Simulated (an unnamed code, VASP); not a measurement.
# CdS in two plane-wave programs

Wanted: the spread between two codes on one cell, functional and k mesh. The cell is taken from a series of runs on this material, whose earlier steps may have relaxed, scaled, displaced or heated it; both programs get it as it stands.

Program: the unnamed code. Level of theory: plane waves, with VASP 6.6.1 beside it; HSE06. Results are calculated unless marked as measured.

**1. The structure**

The structure is hexagonal, space group P6_3mc (No. 186). The conventional cell has a = 4.165 Å, b = 4.165 Å, c = 6.648 Å, α = 90.00°, β = 90.00°, γ = 120.00°. Nearest to Cd lie 4 S at 2.53 Å. S has 4 Cd at 2.53 Å nearest. Farther neighbours and most contacts between anions are not listed.

**2. The unnamed code: single point, HSE06**

The unnamed code runs on its PAW soft_1 files.

With cell and atoms fixed, the geometry can't cause a difference; cores, projectors, grids and the points listed under the comparison can.

input.yaml reads:

```yaml
crystal:
  lattice:
    - [4.16548846, 0.0, 0.0]
    - [-2.08274423, 3.6074188255, 0.0]
    - [0.0, 0.0, 6.6475319421]
  atoms:
    - { symbol: Cd, position: [0.3333333333, 0.6666666667, 1.0021774676] }
    - { symbol: Cd, position: [0.6666666667, 0.3333333333, 0.5021774676] }
    - { symbol: S, position: [0.6666666667, 0.3333333333, 0.1211755324] }
    - { symbol: S, position: [0.3333333333, 0.6666666667, 0.6211755324] }
kpoints:
  mp_grid: { grid: [5, 5, 3] }
scf:
  occupations: { method: fermi_dirac, width: 0.02 }
hamiltonian:
  xc: hse06
  pseudopotentials: { kind: paw, paw: { folder: soft_1 } }
basis:
  ecutwfc: 600
output:
  forces: true
  stress: true
  write_density: true
  write_potential: true
  elf: true
  volumetric_format: npy
```

On the command line:

```sh
$ dft run input.yaml --threads 8 --pin off --max-ram 18432MiB --backend cpu --events-out ev --progress --plain --runs-dir out
```

Numbers of over 12 decimals in the logs are rounded to 6 here.

Output:

```text
Warning: output.stress: scf.convergence.dr2_threshold = 1e-7 eV (the SCF's general default) is looser than the 4e-10 eV advised for a printed stress (1e-10 eV for each atom of the cell: 4). What an SCF threshold leaves in a stress goes as its square root, and in the free energy as the threshold itself, and one threshold admits the most on a small cell: [figures from the program's tests cut] Set scf.convergence.dr2_threshold to 4e-10 eV or tighter. The threshold is an SCF's pass mark: one that does not reach it within its budget of iterations ends unconverged, or closes short of it on a stop that the run arms, and scf.convergence.dr2_threshold's page says what that costs each kind of run
Warning: output.stress: scf.exx.energy_threshold = 1e-6 eV is looser than the 4e-8 eV advised for a stress under a hybrid functional (1e-8 eV for each atom of the cell: 4). Every SCF of the exchange loop can meet its threshold on dr2 while the loop round them stops early: no threshold on dr2 bounds what that leaves in the stress. Set scf.exx.energy_threshold to 4e-8 eV or tighter. The threshold is the loop's pass mark: a loop that does not reach it within its budget of cycles ends unconverged, and scf.exx.energy_threshold's page has the law
Engine: dft, aarch64-unknown-linux-gnu
Pseudopotentials: kind: paw
Pseudopotential: Cd, paw, valence charge 20, recommended cutoff 420 eV (normal), soft_1/Cd.paw
Pseudopotential: S, paw, valence charge 6, recommended cutoff 420 eV (normal), soft_1/S.paw
Functional definition: HSE06
  parameter a = 0.25
  parameter omega = 0.11/bohr
  exchange = pbe_x - a*pbe_x_sr(omega) + a*exact_x_sr(omega)
  correlation = pbe_c
Crystal: 4 atoms, lattice volume = 99.890 Å³
Basis set: ecut = 600 eV, 3381 PW (Γ), exchange–correlation on 72×72×108 points (8 copies of the dense FFT grid, shifted against one another)
Bands: 32, of which v1, the nominal top of the filled ones, is band 26 counted from 1 (25 counted from 0)
Symmetry: 12 space group operations
Space group: P63mc (ITA 186), of the structure as read, at distance tolerance 4.6e-5 Å
k-points: 10 of 75 (time reversal used)
Non-local potential: Cd, projectors of the file, l = 0: 3, l = 1: 2, l = 2: 2, l = 3: 1
Non-local potential: S, projectors of the file, l = 0: 2, l = 1: 2, l = 2: 1
PAW form: soft (Blöchl's): semilocal exchange-correlation on the pseudo side does not see the compensation charge
PAW frozen core: Cd, regenerated for the run's functional, and the local potential with it (the file was generated under x = pbe(κ = 0.804, μ = 0.219515), c = pbe(β = 0.066725))
PAW frozen core: S, regenerated for the run's functional, and the local potential with it (the file was generated under x = pbe(κ = 0.804, μ = 0.219515), c = pbe(β = 0.066725))
PAW one-centre angular grid: Cd, 590 points (default); XC on 64 Gauss nodes
PAW one-centre angular grid: S, 110 points (default); XC on 64 Gauss nodes
Initial density: superposition of atomic densities (chi_scale 0.1, normalization cell, long waves kept (reshape's long-wave potential 0.00 eV rms))
Initial wavefunctions: pseudopotential atomic-orbital guess
Functional: x = pbe(κ = 0.804, μ = 0.219515), c = pbe(β = 0.066725), warm-up for x = pbe(κ = 0.804, μ = 0.219515) + 0.25 (exact − pbe) at short range (hse, ω = 0.207870 Å⁻¹), c = pbe(β = 0.066725); HSE06 as pw.x's `hse` composes it (authors' and Libxc's form: `xc: wpbeh`)
SCF iter   1: F=—  HF=-18315.821882 eV  |F-HF|=—  |Δ(HF+E_count)|=         —  Δρ=2.77e-2  dr2=6.99e-1  ethr=1.00e-1  ⟨swp⟩=7.3  Hψ=938  notcnv=0
preconditioner: auto → none  [insulator: Δε(μ)=1.433 eV  Ē_g=11.884 eV  σ=0.020 eV  W_gap=1.00  n_scr=22 (ndim 8)  ℏωp=22.3 eV  f_vac=0.077  D(μ)=0.00/eV (n_scr^D=0)]
SCF iter   2: F=—  HF=-18315.760539 eV  |F-HF|=—  |Δ(HF+E_count)|=   6.13e-2  Δρ=1.28e-2  dr2=8.31e-2  ethr=1.34e-3  ⟨swp⟩=5.2  Hψ=948  notcnv=0  defer=5
SCF iter   3: F=—  HF=-18315.759418 eV  |F-HF|=—  |Δ(HF+E_count)|=   1.12e-3  Δρ=5.69e-3  dr2=1.68e-2  ethr=1.60e-4  ⟨swp⟩=3.4  Hψ=677  notcnv=0  defer=3
iter 4 solved again at ethr=9.61e-7 eV; its pass at ethr=3.23e-5 eV (dr2=5.00e-4 eV) is discarded
SCF iter   4: F=—  HF=-18315.762064 eV  |F-HF|=—  |Δ(HF+E_count)|=   2.65e-3  Δρ=8.03e-4  dr2=5.36e-4  ethr=9.61e-7  ⟨swp⟩=4.3  Hψ=1505  notcnv=0  defer=3
SCF iter   5: F=-18315.761861 eV  HF=-18315.761891 eV  |F-HF|=3.05e-5  |Δ(HF+E_count)|=   1.73e-4  Δρ=3.79e-4  dr2=7.77e-5  ethr=9.61e-7  ⟨swp⟩=3.3  Hψ=647  notcnv=0  defer=3
SCF 1 stopped early in 5 iterations: F = -18315.761861 eV  dr2 = 7.77e-5
  greatest PAW one-centre occupation: 1.000 electrons in one spin orbital (limit 2), on the Cd atom at site 1 (counted from 0), in its partial waves of l = 0
Initial density: handed on by an earlier stage of this run
Initial wavefunctions: those handed on with the density
Functional: x = pbe(κ = 0.804, μ = 0.219515) + 0.25 (exact − pbe) at short range (hse, ω = 0.207870 Å⁻¹), c = pbe(β = 0.066725); HSE06 as pw.x's `hse` composes it (authors' and Libxc's form: `xc: wpbeh`)
Exchange kernel: α = 0.2500, screened, ω = 0.2079 Å⁻¹, Wigner–Seitz truncation, v(0) = 1045.4150 eV·Å³, q-mesh 5×5×3, nearest image of the exchange supercell L = 19.94 Å, pair-density grid 24×24×36, without the augmentation charges, whose exchange is taken in its separable form by FFT convolution over the k-point mesh (sized by the pseudopotential files, 30×30×54 at the most), smooth part of the exact exchange by density-matrix convolution
Frozen-core exchange: fock
SCF iter   1: F=—  HF=-18324.534752 eV  |F-HF|=—  |Δ(HF+E_count)|=         —  Δρ=6.99e-3  dr2=3.72e-2  ethr=1.49e-6  ⟨swp⟩=7.1  Hψ=1568  notcnv=0
preconditioner: auto → none  [insulator: Δε(μ)=2.206 eV  Ē_g=13.653 eV  σ=0.020 eV  W_gap=1.00  n_scr=22 (ndim 8)  ℏωp=22.3 eV  f_vac=0.123  D(μ)=0.00/eV (n_scr^D=0)]
SCF iter   2: F=—  HF=-18324.524159 eV  |F-HF|=—  |Δ(HF+E_count)|=   1.06e-2  Δρ=1.71e-3  dr2=3.38e-3  ethr=1.49e-6  ⟨swp⟩=4.0  Hψ=1060  notcnv=0
SCF iter   3: F=—  HF=-18324.537672 eV  |F-HF|=—  |Δ(HF+E_count)|=   1.35e-2  Δρ=1.46e-3  dr2=1.51e-3  ethr=1.49e-6  ⟨swp⟩=4.1  Hψ=1046  notcnv=0
SCF iter   4: F=—  HF=-18324.537321 eV  |F-HF|=—  |Δ(HF+E_count)|=   3.51e-4  Δρ=3.44e-4  dr2=9.41e-5  ethr=1.49e-6  ⟨swp⟩=3.0  Hψ=734  notcnv=0
SCF iter   5: F=—  HF=-18324.537532 eV  |F-HF|=—  |Δ(HF+E_count)|=   2.11e-4  Δρ=1.43e-4  dr2=1.40e-5  ethr=1.45e-7  ⟨swp⟩=3.2  Hψ=758  notcnv=0
SCF iter   6: F=-18324.537529 eV  HF=-18324.537529 eV  |F-HF|=5.94e-8  |Δ(HF+E_count)|=   3.55e-6  Δρ=2.37e-5  dr2=1.21e-6  ethr=2.50e-8  ⟨swp⟩=3.0  Hψ=757  notcnv=0
SCF 2 stopped early in 6 iterations: F = -18324.537529 eV  dr2 = 1.21e-6
  Residual-converged pass: ⟨swp⟩=3.8  Hψ=840  notcnv=0  max |occ|·‖R‖ = 6.6e-6 eV (tolerance 6.7e-6 eV)  dr2=1.20e-6  dr2_onsite=2.87e-8  max |Δocc| = 0.0e0
  greatest PAW one-centre occupation: 1.002 electrons in one spin orbital (limit 2), on the Cd atom at site 1 (counted from 0), in its partial waves of l = 0
hybrid outer 1: dexx = +1.615e-2 eV, tail = 5.81e-5 eV
Exchange kernel: α = 0.2500, screened, ω = 0.2079 Å⁻¹, Wigner–Seitz truncation, v(0) = 1045.4150 eV·Å³, q-mesh 5×5×3, nearest image of the exchange supercell L = 19.94 Å, pair-density grid 24×24×36, without the augmentation charges, whose exchange is taken in its separable form by FFT convolution over the k-point mesh (sized by the pseudopotential files, 30×30×54 at the most), smooth part of the exact exchange by density-matrix convolution
Frozen-core exchange: fock
SCF iter   1: F=—  HF=-18324.537717 eV  |F-HF|=—  |Δ(HF+E_count)|=         —  Δρ=4.65e-5  dr2=5.05e-7  ethr=5.59e-7  ⟨swp⟩=4.7  Hψ=809  notcnv=0
preconditioner: auto → none  [insulator: Δε(μ)=2.253 eV  Ē_g=13.587 eV  σ=0.020 eV  W_gap=1.00  n_scr=22 (ndim 8)  ℏωp=22.3 eV  f_vac=0.130  D(μ)=0.00/eV (n_scr^D=0)]
SCF iter   2: F=—  HF=-18324.537717 eV  |F-HF|=—  |Δ(HF+E_count)|=   1.18e-7  Δρ=1.64e-5  dr2=1.85e-7  ethr=8.95e-10  ⟨swp⟩=4.0  Hψ=942  notcnv=0
SCF iter   3: F=—  HF=-18324.537717 eV  |F-HF|=—  |Δ(HF+E_count)|=   2.02e-8  Δρ=3.87e-6  dr2=4.15e-8  ethr=2.79e-10  ⟨swp⟩=3.0  Hψ=742  notcnv=0
SCF iter   4: F=—  HF=-18324.537717 eV  |F-HF|=—  |Δ(HF+E_count)|=   2.66e-7  Δρ=2.99e-6  dr2=7.64e-9  ethr=1.96e-11  ⟨swp⟩=4.6  Hψ=1040  notcnv=0  defer=2
SCF iter   5: F=-18324.537717 eV  HF=-18324.537717 eV  |F-HF|=6.11e-10  |Δ(HF+E_count)|=   2.95e-9  Δρ=9.94e-7  dr2=9.21e-10  ethr=1.33e-11  ⟨swp⟩=3.0  Hψ=637  notcnv=0
SCF 3 converged in 5 iterations: F = -18324.537717 eV  dr2 = 9.21e-10
  Residual-converged pass: ⟨swp⟩=3.9  Hψ=771  notcnv=0  max |occ|·‖R‖ = 6.0e-7 eV (tolerance 6.3e-7 eV)  dr2=8.61e-10  dr2_onsite=1.95e-10  max |Δocc| = 0.0e0
hybrid outer 2: dexx = +5.525e-7 eV, tail = 3.39e-8 eV, Δε = 3.72e-3 eV (about 1.12e-4 eV left of the loop's levels), ΔF = 6.98e-4 eV/Å (tail 2.96e-4)
hybrid SCF converged: 2 outer / 11 inner (+5 warm-up), last move |dexx| = 5.53e-7 eV, tail = 3.39e-8 eV
Stability not checked: this state was not tested for a lower state beside it, because the functional holds exact exchange (a hybrid, or Hartree-Fock), whose exchange loop this test does not read (fock_operator; see scf.lower_state_search)
Free energy (F): -18324.537718 eV
Frozen-core exchange: fock
Harris-Foulkes:  -18324.537718 eV  (|F-HF|=6.11e-10)
Internal energy: -18324.537718 eV  (E = F + TS)
E sigma→0 (E₀):  -18324.537718 eV
Fermi energy:    7.294026 eV
--- Per-component energies (eV) ---
  E_band       = -1144.009584
  E_kinetic    = 1094.120493
  E_local      = -8114.505709  (includes V_loc(G=0)·N_el)
  E_nonlocal   = 307.280391
  E_hartree    = 3699.515617
  E_xc         = -393.796063
  E_vxc        = -444.464981  (∫ρ·V_xc dr)
  E_exx        = -199.375909  (= α·E_x^exact, valence–valence)
  E_paw        = -9324.090052  (= ΣΔE_a)
  E_vpaw       = -986.722099  (= ΣTr[D̂ρ^β])
  E_aug_tail   = -0.000135  (compensation charges beyond the density's cutoff)
  E_ewald      = -5392.295638
  E_core_change = -1.390719  (= ΣΔE_core)
  E_smearing   = -0.000000  (= −TS)
  E_closure    = 0.000006  (closes the sum)
  Σ components = -18324.537718   (vs F -18324.537718, Δ=0.00e0)
--- Forces (eV/Å), atoms counted from 1 ---
  atom   1  Cd     0.00000000    -0.00000000     0.00632502
  atom   2  Cd    -0.00000000     0.00000000     0.00632502
  atom   3  S     -0.00000000     0.00000000    -0.00632321
  atom   4  S      0.00000000    -0.00000000    -0.00632321
  max |Σ_I F_I| component: 3.61e-6 eV/Å
--- Stress (GPa, compression-positive) ---
        1.015891      -0.000000       0.000000
        0.000000       1.015891      -0.000000
        0.000000      -0.000000       1.903078
  P = ⅓ Tr σ = 1.3116 GPa (13.116 kbar)
--- Band table (eV; the first three rows and the last of 10) ---
  k-point 0: bands = [... 22 lower, 5.3164, 6.1473, 6.1473, 6.1607, 8.4132, 9.9112, 13.7182]
  k-point 1: bands = [... 22 lower, 5.5148, 5.5148, 5.9298, 5.9298, 9.6207, 10.0723, 13.5024]
  k-point 2: bands = [... 22 lower, 4.6336, 4.8575, 5.8454, 5.8662, 9.8341, 11.0184, 12.8821]
  k-point 9: bands = [... 22 lower, 3.5520, 4.2764, 4.6061, 5.0541, 11.3411, 12.0346, 12.9210]
  guard bands above this table: 3 of the run's 32 bands. The solve was not asked for them (output.publish_guard_bands: true or output.eigenvalues: true publishes all)
```

Together with a second run for the bands (not shown), it took 5.4 min on 8 threads of Arm Neoverse V2, shared host.

The run ends at a pressure of 1.31 GPa, with forces up to 0.0063 eV/Å.

(Part 1 of 2 ends here.)

[Lines on the potential files, build, host, timing and source positions are cut from VASP's logs without a mark.]

[Logs are printed without paths, hosts, clocks, repeated set-up lines and the standing remarks that a program may print on its own settings, such as how far it seeks lower states.]

[Hosts, paths, dates, database ids (printed as entryN), source tags and the programs' standing remarks are cut or masked in the printed files.]

[VASP runs that did not converge can be left out without a line of their own.]
